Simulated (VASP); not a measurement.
**A VASP 6.6.1 relaxation on Ca2Si**

INCAR

```
ENCUT = 600
NELM = 89
PSTRESS = 10
MAGMOM = -2 2 -2
IBRION = 2
LCHARG = .FALSE.
LREAL = .FALSE.
ISYM = 3
EDIFFG = -5E-3
PREC = Accurate
LWAVE = .FALSE.
ISIF = 3
NBANDS = 19
NSW = 40
GGA = PE
EDIFF = 1E-7
ISMEAR = -1
ISPIN = 2
LASPH = .TRUE.
SIGMA = 0.02
```

KPOINTS

```
KPOINTS created by Atomic Simulation Environment
0
Gamma
6 6 6
0 0 0
```

POSCAR

```
Si Ca
 1.0000000000000000
     0.0000000000000000    3.3492781936000000    3.3492781936000000
     3.3492781936000000    0.0000000000000000    3.3492781936000000
     3.3492781936000000    3.3492781936000000    0.0000000000000000
 Si  Ca
   1   2
Cartesian
  0.0000000000000000  0.0000000000000000  0.0000000000000000
  1.6746390968000000  1.6746390968000000  1.6746390968000000
  5.0239172904000000  5.0239172904000000  5.0239172904000000
```

The recommended PBE PAW datasets give the neutral cell 24 valence electrons.

Command

```
mpirun -np 1 vasp_std
```

Problem. Predict the outcome of this run.

Solution. VASP stopped with an error.

OSZICAR

```
N       E                     dE             d eps       ncg     rms          rms(c)
DAV:   1     0.216900804391E+03    0.21690E+03   -0.12876E+04  1216   0.130E+03
DAV:   2     0.417033756248E+01   -0.21273E+03   -0.20946E+03  1272   0.360E+02
DAV:   3    -0.814607583298E+01   -0.12316E+02   -0.12240E+02  2303   0.685E+01
DAV:   4    -0.867641793041E+01   -0.53034E+00   -0.52888E+00  1666   0.138E+01
DAV:   5    -0.870477863539E+01   -0.28361E-01   -0.28355E-01  1919   0.210E+00
```

Standard output (part)

```
POSCAR found type information on POSCAR SiCa
 POSCAR found :  2 types and       3 ions
 LDA part: xc-table for (Slater+PW92), standard interpolation
 POSCAR, INCAR and KPOINTS ok, starting setup
 WAVECAR not read
 entering main loop
|                     _     ____    _    _    _____     _                     |
|                    | |   | |_) | | |  | | | |  __    | |                    |
|                    |_|   |  _ <  | |  | | | | |_ |   |_|                    |
|                     _    | |_) | | |__| | | |__| |    _                     |
|     internal error in CHECK_FULL_KPOINTS: KPOINTS_FULL not properly         |
|     initialised                                                             |
|     If you are not a developer, you should not encounter this problem.      |
|     Please submit a bug report.                                             |
```

Time and hardware: the VASP run behind this (3 atoms in its input) lasted 26 s of wall time on one MPI rank of Intel Xeon Platinum 8488C. The host was shared, so the time is rough.
